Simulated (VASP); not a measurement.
# BaIrO3 (Pm-3m) in VASP: single point with r2SCAN+U

Aim: the single point of BaIrO3 with r2SCAN+U.

All numbers are computed with VASP 6.6.1; they aren't measurements. Logs are shortened: lines on timing, memory, paths and dates and some standing lists are left out, and cuts for length are marked.

## 1. The cell of the first run

Symmetry: Pm-3m, No. 221, cubic system. The conventional cell has a = 4.101 Å, b = 4.101 Å, c = 4.101 Å, α = 90.00°, β = 90.00°, γ = 90.00°. Ba (site symmetry m-3m) has 12 O at 2.90 Å and 8 Ir at 3.55 Å within 3.8 Å. Ir (site symmetry m-3m) has 6 O at 2.05 Å within 2.7 Å. O (site symmetry 4/mmm) has 2 Ir at 2.05 Å within 2.7 Å.

## 2. Single point, r2SCAN+U, collinear spin

Contents of POSCAR:

```
BaIrO3
1.0
    4.1009020400      0.0000000000      0.0000000000
    0.0000000000      4.1009020400      0.0000000000
    0.0000000000      0.0000000000      4.1009020400
Ba Ir O
1 1 3
Direct
    0.0000000000      0.0000000000      0.0000000000
    0.5000000000      0.5000000000      0.5000000000
    0.0000000000      0.5000000000      0.5000000000
    0.5000000000      0.5000000000      0.0000000000
    0.5000000000      0.0000000000      0.5000000000
```

Contents of INCAR.step1:

```
PREC = Accurate
ENCUT = 520
ISMEAR = 0
SIGMA = 0.05
LREAL = False
LASPH = True
NELM = 150
ISPIN = 2
MAGMOM = 0 5 0 0 0
LMAXMIX = 4
LDAU = True
LDAUTYPE = 2
LDAUL = -1 2 -1
LDAUU = 0 4 0
LDAUJ = 0 0 0
NBANDS = 30
GGA = PE
ALGO = Normal
EDIFF = 1E-4
LWAVE = True
LCHARG = False
```

Contents of INCAR.step2:

```
PREC = Accurate
ENCUT = 520
EDIFF = 1E-6
ISMEAR = 0
SIGMA = 0.05
LREAL = False
LASPH = True
NELM = 150
ALGO = Normal
ISIF = 2
LWAVE = False
LCHARG = False
ISPIN = 2
MAGMOM = 0 5 0 0 0
LORBIT = 11
LMAXMIX = 4
LDAU = True
LDAUTYPE = 2
LDAUL = -1 2 -1
LDAUU = 0 4 0
LDAUJ = 0 0 0
LDAUPRINT = 1
METAGGA = R2SCAN
LMIXTAU = True
NBANDS = 30
ISTART = 1
```

Contents of KPOINTS:

```
Automatic mesh
0
Gamma
  5 5 5
```

Potentials or basis: VASP PAW PBE potentials, release 64 (Ba_sv, Ir, O).

Launch:

```
$ cat potpaw_PBE.64/Ba_sv/POTCAR potpaw_PBE.64/Ir/POTCAR potpaw_PBE.64/O/POTCAR > POTCAR
$ cp INCAR.step1 INCAR
$ mpirun -np 1 vasp_std > vasp.out
$ cp INCAR.step2 INCAR
$ mpirun -np 1 vasp_std > vasp.out
```

OUTCAR:

```text
PREC = Accurate
   ENCUT = 520
   EDIFF = 1E-6
   ISMEAR = 0
   LREAL = False
   LASPH = True
   NELM = 150
   ISIF = 2
   ISPIN = 2
   LORBIT = 11
   METAGGA = R2SCAN
   ISTART = 1

 ion  position               nearest neighbor table
   1  0.000  0.000  0.000-   3 2.90   4 2.90   5 2.90   3 2.90   5 2.90   3 2.90   4 2.90   3 2.90
                             4 2.90   5 2.90   5 2.90   4 2.90   2 3.55   2 3.55   2 3.55   2 3.55
   2  0.500  0.500  0.500-   3 2.05   4 2.05   5 2.05   4 2.05   5 2.05   3 2.05   1 3.55   1 3.55
                             1 3.55   1 3.55   1 3.55   1 3.55   1 3.55   1 3.55
   3  0.000  0.500  0.500-   2 2.05   2 2.05   1 2.90   1 2.90   1 2.90   1 2.90
   4  0.500  0.500  0.000-   2 2.05   2 2.05   1 2.90   1 2.90   1 2.90   1 2.90
   5  0.500  0.000  0.500-   2 2.05   2 2.05   1 2.90   1 2.90   1 2.90   1 2.90

  LATTYP: Found a simple cubic cell.
 ALAT       =     4.1009020400

  Lattice vectors:

 A1 = (   4.1009020400,   0.0000000000,   0.0000000000)
 A2 = (   0.0000000000,   4.1009020400,   0.0000000000)
 A3 = (   0.0000000000,   0.0000000000,   4.1009020400)

Analysis of symmetry for initial positions (statically):
=====================================================================
 Subroutine PRICEL returns:
 Original cell was already a primitive cell.

 Routine SETGRP: Setting up the symmetry group for a
 simple cubic supercell.

 Subroutine GETGRP returns: Found 48 space group operations
 (whereof 48 operations were pure point group operations)
 out of a pool of 48 trial point group operations.

The static configuration has the point symmetry O_h .

Analysis of symmetry for dynamics (positions and initial velocities):
=====================================================================
 Subroutine PRICEL returns:
 Original cell was already a primitive cell.

 Routine SETGRP: Setting up the symmetry group for a
 simple cubic supercell.

 Subroutine GETGRP returns: Found 48 space group operations
 (whereof 48 operations were pure point group operations)
 out of a pool of 48 trial point group operations.

The dynamic configuration has the point symmetry O_h .

Analysis of structural, dynamic, and magnetic symmetry:
=====================================================================
 Subroutine PRICEL returns:
 Original cell was already a primitive cell.

 Routine SETGRP: Setting up the symmetry group for a
 simple cubic supercell.

[... 168 lines left out ...]
  o =  0.9878  v =  1.0000  0.0000  0.0000  0.0000  0.0000  0.0000  0.0000  0.0000  0.0000  0.0000      0.0000  0.0000  0.0000  0.0000  0.0000  0.0000  0.0000  0.0000  0.0000  0.0000

 number of electron      36.9999984 magnetization       1.9918311

 Free energy of the ion-electron system (eV)
  ---------------------------------------------------
  ext. energy  EPLUGINS =         0.00000000
  ---------------------------------------------------
  free energy    TOTEN  =      -101.53166665 eV

  energy without entropy =     -101.52380477  energy(sigma->0) =     -101.52773571

 E-fermi :   4.3855     XC(G=0): -11.8845

 val. band max:        4.3686520212   @ k =   0.4000   0.2000   0.0000
 cond. band min:       4.4026940561   @ k =   0.4000   0.2000   0.0000
 fundamental gap:      0.0340420348
 Fermi energy:         4.3855210623

 spin component 1

 k-point     1 :       0.0000    0.0000    0.0000
  band No.  band energies     occupation
      1     -22.8904      1.00000
      2     -15.6999      1.00000
      3     -15.1023      1.00000
      4     -15.1023      1.00000
      5      -7.6219      1.00000
      6      -7.6219      1.00000
[... 319 lines left out ...]
     29      17.5776      0.00000
     30      18.2858      0.00000
 Fermi energy:         4.3855210623

 spin component 2

 k-point     1 :       0.0000    0.0000    0.0000
  band No.  band energies     occupation
      1     -22.8783      1.00000
      2     -15.4330      1.00000
      3     -14.6391      1.00000
      4     -14.6389      1.00000
      5      -7.6058      1.00000
      6      -7.6058      1.00000
[... 319 lines left out ...]
     29      17.7826      0.00000
     30      18.4697      0.00000

------------------------ aborting loop because EDIFF is reached ----------------------------------------

  FORCE on cell =-STRESS in cart. coord.  units (eV):
  Direction    XX          YY          ZZ          XY          YZ          ZX
  --------------------------------------------------------------------------------------
  -------------------------------------------------------------------------------------
  Total       -1.4259461     -1.4259461     -1.4259461     -0.0000000     -0.0000000     -0.0000000
  in kB      -33.1264968    -33.1264968    -33.1264968     -0.0000000     -0.0000000     -0.0000000
  external PRESSURE =     -33.1264968 kB  Pullay stress =       0.0000000 kB

 VOLUME and BASIS-vectors are now :
 -----------------------------------------------------------------------------
  energy-cutoff  :      520.00
  volume of cell :       68.97
      direct lattice vectors                 reciprocal lattice vectors
     4.100902040  0.000000000  0.000000000     0.243848790  0.000000000  0.000000000
     0.000000000  4.100902040  0.000000000     0.000000000  0.243848790  0.000000000
     0.000000000  0.000000000  4.100902040     0.000000000  0.000000000  0.243848790

 POSITION                                       TOTAL-FORCE (eV/Angst)
 -----------------------------------------------------------------------------------
      0.00000      0.00000      0.00000         0.000000      0.000000      0.000000
      2.05045      2.05045      2.05045         0.000000      0.000000      0.000000
      0.00000      2.05045      2.05045         0.000000      0.000000      0.000000
      2.05045      2.05045      0.00000         0.000000      0.000000      0.000000
      2.05045      0.00000      2.05045         0.000000      0.000000      0.000000
 -----------------------------------------------------------------------------------
    total drift:                                0.000000      0.000000     -0.000000

  FREE ENERGIE OF THE ION-ELECTRON SYSTEM (eV)
  ---------------------------------------------------
  free  energy   TOTEN  =      -101.5316666545 eV

  energy  without entropy=     -101.5238047701  energy(sigma->0) =     -101.52773571

 total charge

# of ion       s       p       d       tot
------------------------------------------
    1        2.011   5.650   0.253   7.914
    2        0.542   0.681   6.923   8.146
    3        1.564   3.434   0.000   4.998
    4        1.564   3.434   0.000   4.998
    5        1.564   3.434   0.000   4.998
--------------------------------------------------
tot          7.246  16.633   7.176  31.054

 magnetization (x)

# of ion       s       p       d       tot
------------------------------------------
    1        0.001   0.007  -0.002   0.006
    2        0.034  -0.011   1.588   1.611
    3        0.013   0.126   0.000   0.140
    4        0.013   0.126   0.000   0.140
    5        0.013   0.126   0.000   0.140
--------------------------------------------------
tot          0.075   0.375   1.587   2.037
```

OUTCAR.step1:

```text
PREC = Accurate
   ENCUT = 520
   ISMEAR = 0
   LREAL = False
   LASPH = True
[... 900 lines left out ...]
      2.05045      2.05045      2.05045         0.000000      0.000000      0.000000
      0.00000      2.05045      2.05045         0.000000      0.000000      0.000000
      2.05045      2.05045      0.00000         0.000000      0.000000      0.000000
      2.05045      0.00000      2.05045         0.000000      0.000000      0.000000
 -----------------------------------------------------------------------------------
    total drift:                                0.000000      0.000000     -0.000000

  FREE ENERGIE OF THE ION-ELECTRON SYSTEM (eV)
  ---------------------------------------------------
  free  energy   TOTEN  =       -29.3868234338 eV

  energy  without entropy=      -29.3779607863  energy(sigma->0) =      -29.38239211
```

Run time: 72 s. Hardware: 1 thread of AMD EPYC 9R45 (Zen 5), shared host; peak memory 0.18 GiB.

Results:

| Item | Value |
| --- | --- |
| Free energy | -101.5317 eV |
| Pressure | -3.3 GPa |
| Net moment | 1.99 μB per cell |
| Site moments | Ba +0.01; Ir +1.61; O +0.14 μB |
| Valence electrons inside the program's atomic spheres | Ba 7.91; Ir 8.15; O 5.00 |

Levels at points of the mesh, in eV from the Fermi level:
Spin up:
| k point | band 17 | band 18 | band 19 | band 20 | band 21 | band 22 | band 23 | band 24 |
| --- | --- | --- | --- | --- | --- | --- | --- | --- |
| (0.00, 0.00, 0.00) | -2.35 | -2.35 | -2.35 | -1.37 | -1.37 | 3.88 | 3.88 | 4.45 |
Spin down:
| k point | band 16 | band 17 | band 18 | band 19 | band 20 | band 21 |
| --- | --- | --- | --- | --- | --- | --- |
| (0.00, 0.00, 0.00) | -2.60 | -2.01 | -2.01 | -2.01 | 1.24 | 1.24 |

Eigenvalues of the final occupation matrices:
| site | spin | trace | eigenvalues |
| --- | --- | --- | --- |
| site 2 d | 1 | 4.29 | 0.66 0.66 0.99 0.99 0.99 |
| site 2 d | 2 | 2.69 | 0.35 0.35 0.67 0.67 0.67 |

Caveat: the cell stands under tension; the PAW data sets were made with another functional, which shifts forces and pressure a little; spin-orbit coupling is left out, which moves the levels of the heavy elements.
